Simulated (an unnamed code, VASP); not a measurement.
**Two plane-wave programs on Te2W**

```
CELL_PARAMETERS angstrom
3.50984 0.00000 0.00000
-1.75492 3.03961 0.00000
0.00000 0.00000 32.00000
ATOMIC_POSITIONS crystal
W 0.00000 0.00000 0.50000
Te 0.33333 0.66667 0.55700
Te 0.33333 0.66667 0.44300
```

The cell was built by a generator and needn't be a form met in nature.

Alike in both runs: functional PBE; dispersion D3(BJ); k mesh 9 × 9 × 1; occupations gaussian, width 0.02 eV; no spin polarisation.

The unnamed code relaxed the structure, and its values are those at the end. VASP's run is a single point on that final structure, the one shown.

|  | VASP | unnamed code |
| --- | --- | --- |
| version | VASP 6.6.1 | unnamed code |
| potentials or method | VASP PAW PBE potentials, release 64 (W_sv, Te) | scalar-relativistic, plane waves, PAW |
| plane-wave cutoff (eV) | 520 | 420 |
| valence electrons in the cell | 26 | 46 |

|  | VASP | unnamed code | unnamed code less VASP |
| --- | --- | --- | --- |
| gap on the k mesh at the Fermi level (eV) | 1.19 | 1.20 | +0.005 |
| least direct gap on the mesh (eV) | 1.19 | 1.20 | +0.005 |
| rms of the force components (eV/Å) | 0.007 | 0.001 | -0.0066 |

The functional is the same, so the differences come from potentials, cutoffs and numerics. The two sets of potentials don't hold the same shells in valence. The unnamed code warned: «relaxed_geometry_near_dispersion_switch».

Caveats: spin-orbit coupling is left out, which moves the levels of the heavy elements.
